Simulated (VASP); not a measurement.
Computed with PBEsol GGA, VASP's PBE PAW potentials (set 64) (plane waves; VASP 6.6.1).

The input files of a VASP run:

### INCAR
```
ISIF  =  3
LWAVE  =  F
LASPH  =  T   ! aspherical one-centre terms
SYSTEM  =  MoN
LMAXMIX  =  4
ALGO  =  Normal
GGA  =  PS   ! PBEsol
SIGMA  =  0.05   ! width (eV)
IBRION  =  2
NELM  =  100   ! most electronic steps
LCHARG  =  F
PREC  =  Accurate
NSW  =  60   ! most ionic steps
ENCUT  =  520
ISMEAR  =  0   ! Gaussian
EDIFF  =  1E-6   ! SCF stop (eV)
EDIFFG  =  -0.01   ! ionic stop
LREAL  =  F
```

File POSCAR:
```
MoN
1.0
  0.0000000000   2.0700510000   2.0700510000
  2.0700510000   0.0000000000   2.0700510000
  2.0700510000   2.0700510000   0.0000000000
N Mo
1 1
Cartesian
  0.0000000000   0.0000000000   0.0000000000
  2.0700510000   2.0700510000   2.0700510000
```

KPOINTS:
```
Automatic mesh
0
Gamma
10 10 10
0 0 0
```

POTCAR, in this order: N Mo_sv (PBE.64 set). Program: vasp_std.

Task: What will the output report for the number of irreducible k-points (NKPTS), number of bands (NBANDS), largest plane-wave count, number of space-group operations, FFT grid (NGX, NGY, NGZ)?

Result: 
| Quantity | Result |
|---|---|
| number of irreducible k-points (NKPTS) | 47 |
| number of bands (NBANDS) | 13 |
| largest plane-wave count | 531 |
| number of space-group operations | 48 |
| FFT grid (NGX, NGY, NGZ) | 24 × 24 × 24 |

The structure was generated: MoN was put into the rocksalt type (Fm-3m), which need not be its known phase. This run relaxes it. Symmetry was kept, so distortions that lower it aren't found. The electron count is odd and the run is not spin-polarised, which forces a metal. VASP warned that the highest band is occupied, so more bands are needed.
